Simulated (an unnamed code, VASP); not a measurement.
# Se (dimer Se chain): VASP beside the unnamed code, part 2 of 2

Wanted: the spread between two codes on one cell, functional and k mesh. The structure shown is the start of the unnamed-code relaxation below; VASP solves that cell, so the two are compared at the walk's first step. Other levels of theory on this material are compared in a session of their own.

VASP 6.6.1 and the unnamed code.

So far. Step 4 (Side by side): The forces differ by 88 meV/Å r.m.s., which is 4.4 % of the r.m.s. force of 2.004 eV/Å (both taken over all components). Moments aren't recorded for both runs of this pair, so they may hold unlike magnetic states.

## 5. The unnamed code: relaxation, RPBE

Level of this step: the unnamed code beside VASP: Kohn-Sham DFT, plane waves, RPBE (unnamed code).

The two programs are compared at the cell with which this relaxation starts, whose forces are those of its first step.

The structure compared here is the start of the unnamed-code relaxation; VASP solves that cell, so the two are compared at the walk's first step.

Contents of input.yaml:

```yaml
crystal:
  lattice:
    - [7.5, 0.0, 0.0]
    - [0.0, 7.5, 0.0]
    - [0.0, 0.0, 4.56]
  atoms:
    - { symbol: Se, position: [0.5, 0.5, 0.0], spin: 0.3 }
    - { symbol: Se, position: [0.5, 0.5, 0.45], spin: 0.3 }
magnetization:
  spin_polarized: true
kpoints:
  mp_grid: { grid: [1, 1, 18] }
scf:
  occupations: { method: fermi_dirac, width: 0.05 }
hamiltonian:
  xc: rpbe
relax:
  cell: { fix: [a, b, alpha, beta, gamma] }
  max_steps: 60
```

Started as:

```bash
$ dft run input.yaml --threads 4 --pin off --max-ram 8192MiB --backend cpu --events-out ev --progress --plain --runs-dir out
```

Numbers of over 12 decimals in the logs are rounded to 6 here.

The log of the run:

```text
[...]
Crystal: 2 atoms, lattice volume = 256.500 Å³
Basis set: ecut = 420 eV, 5039 PW (Γ), exchange–correlation on 108×108×64 points (8 copies of the dense FFT grid, shifted against one another)
Bands: 21, of which v1, the nominal top of the filled ones, is band 16 counted from 1 (15 counted from 0)
Symmetry: 16 space group operations
[...]
0.000000       0.000000      -0.045561
  P = ⅓ Tr σ = 0.0427 GPa (0.427 kbar)
--- Relaxed structure (6 steps of the walk, 6 accepted, 1 SCFs on fresh bases) ---
[...]
cell:  # Å, volume = 277.6298 Å³
    - [7.5, 0.0, 0.0]
    - [0.0, 7.5, 0.0]
    - [0.0, 0.0, 4.935640]
  atoms:
    - { symbol: Se, position: [0.500000, 0.500000, -0.00186145] }
    - { symbol: Se, position: [0.500000, 0.500000, 0.451861] }
[key lines of the parts left out:]
SCF converged after 16 iterations
Magnetization: 0.0000 μB (16.0000 up, 16.0000 down)
Free energy (F): -10949.425768 eV
Fermi energy:    -3.032711 eV
```

Wall time 14 s (4 threads of Arm Neoverse V2, shared host).

## 6. VASP: single point, RPBE, start cell

The same cell, functional, mesh and smearing now go to VASP, with its own data sets.

Contents of INCAR:

```
SYSTEM = Se
PREC = Accurate
ENCUT = 400
EDIFF = 1E-06
NELM = 200
ISMEAR = -1
SIGMA = 0.05
LREAL = .FALSE.
ALGO = Normal
GGA = RP
NBANDS = 13
ISPIN = 2
MAGMOM = -0 -0
LORBIT = 11
LWAVE = .FALSE.
LCHARG = .FALSE.
ISIF = 2
LASPH = .TRUE.
GGA_COMPAT = .FALSE.
KPAR = 2
```

Contents of POSCAR:

```
Se
1.0
    7.5000000000      0.0000000000      0.0000000000
    0.0000000000      7.5000000000      0.0000000000
    0.0000000000      0.0000000000      4.5600000000
Se
2
Direct
    0.5000000000      0.5000000000      0.0000000000
    0.5000000000      0.5000000000      0.4500000000
```

Contents of KPOINTS:

```
Automatic mesh
0
Gamma
1 1 18
0 0 0
```

The projector-augmented-wave data sets are Se (PBE family, release 64).

Started as:

```bash
$ mpirun -np 2 vasp_std
```

The log of the run:

```text
[banner, memory and clock lines left out]
running    2 mpi-ranks, on    1 nodes
[...]
|                                                                             |
|               ----> ADVICE to this user running VASP <----                  |
|                                                                             |
|     You enforced a specific xc type in the INCAR file but a different       |
|     [... a line on the potential file left out ...]
|     I HOPE YOU KNOW WHAT YOU ARE DOING!                                     |
|                                                                             |

 LDA part: xc-table for (Slater+PW92), standard interpolation
 POSCAR, INCAR and KPOINTS ok, starting setup
[...]
entering main loop
       N       E                     dE             d eps       ncg     rms          rms(c)
DAV:   1     0.756101294381E+02    0.75610E+02   -0.31736E+03   520   0.502E+02
DAV:   2     0.374353652637E+01   -0.71867E+02   -0.67211E+02   828   0.102E+02
DAV:   3    -0.487885159359E+01   -0.86224E+01   -0.85228E+01   635   0.447E+01
DAV:   4    -0.505436370293E+01   -0.17551E+00   -0.17536E+00   651   0.729E+00
[...]
DAV:  16    -0.501846035486E+01   -0.18067E-05   -0.93668E-08   624   0.235E-03    0.474E-04
DAV:  17    -0.501846192907E+01   -0.15742E-05   -0.12104E-07   560   0.157E-03    0.592E-04
DAV:  18    -0.501846208505E+01   -0.15598E-06   -0.12417E-08   604   0.624E-04
   1 F= -.50184621E+01 E0= -.50160753E+01  d E =-.477351E-02  mag=    -0.0000
```

OUTCAR, selected parts (step 6):

```text
  Total        0.1233168      0.1233168     14.5159342      0.0000000      0.0000000      0.0000000
  in kB        0.7702744      0.7702744     90.6709580      0.0000000      0.0000000      0.0000000
  external PRESSURE =      30.7371689 kB  Pullay stress =       0.0000000 kB

 POSITION                                       TOTAL-FORCE (eV/Angst)
 -----------------------------------------------------------------------------------
      3.75000      3.75000      0.00000         0.000000     -0.000000     -3.859643
      3.75000      3.75000      2.05200         0.000000      0.000000      3.859643
 -----------------------------------------------------------------------------------
    total drift:                                0.000000     -0.000000     -0.000000

  FREE ENERGIE OF THE ION-ELECTRON SYSTEM (eV)
  ---------------------------------------------------
  free  energy   TOTEN  =        -5.0184620851 eV

  energy  without entropy=       -5.0136885779  energy(sigma->0) =       -5.01607533

[... 3 parts as in an earlier step ...]

[... 1 further part left out ...]
[key lines of the parts left out:]
E-fermi :  -3.3248
```

## 7. Differences

What differs besides the data sets and the points named for the pairs above, as far as they apply: the data sets hold 32 valence electrons in the unnamed code (on its default PAW (the set named soft_2) files) and 12 in VASP; the unnamed code makes its cores anew for this functional, VASP keeps those of its PBE data sets. Total energies have different zeros and are not compared.

Forces (eV/Å; atoms numbered as in POSCAR):

```
atom       unnamed x, y, z          VASP x, y, z
 Se1  0.000, 0.000, -3.727  0.000, 0.000, -3.860
 Se2   0.000, 0.000, 3.727   0.000, 0.000, 3.860
```

The forces differ by 77 meV/Å r.m.s., which is 3.4 % of the r.m.s. force of 2.228 eV/Å (both taken over all components). Moments aren't recorded for both runs of this pair, so they may hold unlike magnetic states.

## 8. Outcome

```json
{"r.m.s. force difference (single point, LDA, start cell)": "4.4 % of the r.m.s. force", "r.m.s. force difference (single point, RPBE, start cell)": "3.4 % of the r.m.s. force"}
```

**Reading.** The r.m.s. force difference is 4.4 % of the r.m.s. force (single point, LDA, start cell), beyond the 3 % picked in this series as the mark of a large difference. The data sets hold unlike numbers of valence electrons (32 in the unnamed code and 12 in VASP), so part of the differences may come from the potentials. What causes the difference of the single point, LDA, start cell pair stays open here. What causes the difference of the single point, RPBE, start cell pair stays open here. 9 further pairs of this series are not shown here. How closely two codes agree says nothing of how well the functional describes the real material.

[Lines on the potential files, build, host, timing and source positions are cut from VASP's logs without a mark.]

[Logs are printed without paths, hosts, clocks, repeated set-up lines and the standing remarks that a program may print on its own settings, such as how far it seeks lower states.]

[Hosts, paths, dates, database ids (printed as entryN), source tags and the programs' standing remarks are cut or masked in the printed files.]

[VASP runs that did not converge can be left out without a line of their own.]
